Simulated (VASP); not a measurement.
Output of a VASP run:

File OSZICAR:
```
       N       E                     dE             d eps       ncg     rms          rms(c)
DAV:   1    -0.156692889271E+02   -0.15669E+02   -0.59729E-04  1450   0.338E-01    0.297E-02
DAV:   2    -0.156692414722E+02    0.47455E-04   -0.15109E-03  1506   0.526E-01    0.266E-02
DAV:   3    -0.156691950420E+02    0.46430E-04   -0.24895E-04  1405   0.210E-01    0.350E-03
DAV:   4    -0.156691950631E+02   -0.21164E-07   -0.50078E-06  1172   0.134E-02
   1 F= -.15669195E+02 E0= -.15669652E+02  d E =0.136970E-02
```

### OUTCAR
```
------------------------ aborting loop because EDIFF is reached ----------------------------------------
  FORCE on cell =-STRESS in cart. coord.  units (eV):
  Direction    XX          YY          ZZ          XY          YZ          ZX
  --------------------------------------------------------------------------------------
  Total       -1.2490537     -1.2490532     -0.4493945     -0.0000002      0.0000000      0.0000000
  in kB       -9.0835256     -9.0835220     -3.2681435     -0.0000018      0.0000000      0.0000000
  external PRESSURE =      -7.1450637 kB  Pullay stress =       0.0000000 kB
  volume of cell :      220.31
      direct lattice vectors                 reciprocal lattice vectors
     2.932706409  0.000000000  0.000000000     0.340981967  0.196866001  0.000000000
    -1.466352698  2.539797754  0.000000000     0.000000000  0.393732138  0.000000000
     0.000000000  0.000000000 29.578048055     0.000000000  0.000000000  0.033808857
 POSITION                                       TOTAL-FORCE (eV/Angst)
 -----------------------------------------------------------------------------------
     -0.00000      1.69320      8.81107        -0.000000      0.000000      0.014104
      0.00000      0.00000     11.18962        -0.000000      0.000000      0.002649
      1.46635      0.84660     13.58875         0.000000      0.000000     -0.012660
     -0.00000      1.69320     15.98930         0.000000     -0.000000      0.012660
      0.00000      0.00000     18.38843        -0.000000      0.000000     -0.002649
      1.46635      0.84660     20.76697        -0.000000      0.000000     -0.014104
 -----------------------------------------------------------------------------------
    total drift:                                0.000000      0.000000      0.000000
  FREE ENERGIE OF THE ION-ELECTRON SYSTEM (eV)
  ---------------------------------------------------
  free  energy   TOTEN  =       -15.6691950631 eV

  energy  without entropy=      -15.6705647625  energy(sigma->0) =      -15.66965163

 total charge

# of ion       s       p       d       tot
------------------------------------------
    1        0.420   0.205   9.177   9.802
    2        0.403   0.268   9.164   9.835
    3        0.405   0.271   9.157   9.834
    4        0.405   0.271   9.157   9.834
    5        0.403   0.268   9.164   9.835
    6        0.420   0.205   9.177   9.802
--------------------------------------------------
tot          2.457   1.488  54.996  58.941
```
(Selected blocks of OUTCAR.)

### POSCAR
```
Ag(111) slab
1
    2.9327064093     0.0000000000     0.0000000000
   -1.4663526976     2.5397977540     0.0000000000
    0.0000000000     0.0000000000    29.5780480550
Ag
6
Direct
  0.3333330000   0.6666670000   0.2978923196
  0.0000000000   0.0000000000   0.3783083076
  0.6666670000   0.3333330000   0.4594200985
  0.3333330000   0.6666670000   0.5405799015
  0.0000000000   0.0000000000   0.6216916924
  0.6666670000   0.3333330000   0.7021076804
```

Write an INCAR and KPOINTS that could have produced this output.

Several could match; the one computed here: the input of the run itself, PBE GGA, plane waves, VASP's PBE PAW potentials (set 64).

INCAR:
```
ALGO = Normal
DIPOL = 0.5 0.5 0.5
EDIFF = 1E-6
ENCUT = 400
GGA = PE
IDIPOL = 3
ISMEAR = 1
LASPH = T
LCHARG = F
LDIPOL = T
LMAXMIX = 4
LORBIT = 11
LREAL = F
LVHAR = T
LWAVE = F
NELM = 100
NELMIN = 4
PREC = Normal
SIGMA = 0.1
SYSTEM = Ag(111) slab
```

KPOINTS:
```
kpoints
0
gamma
  11 11 1
```

POTCAR, in this order: Ag (PBE.64 set). Program: vasp_std. Read from the step before: WAVECAR.

The cell is a thin slab with vacuum, built from Ag (fcc): (111) face.
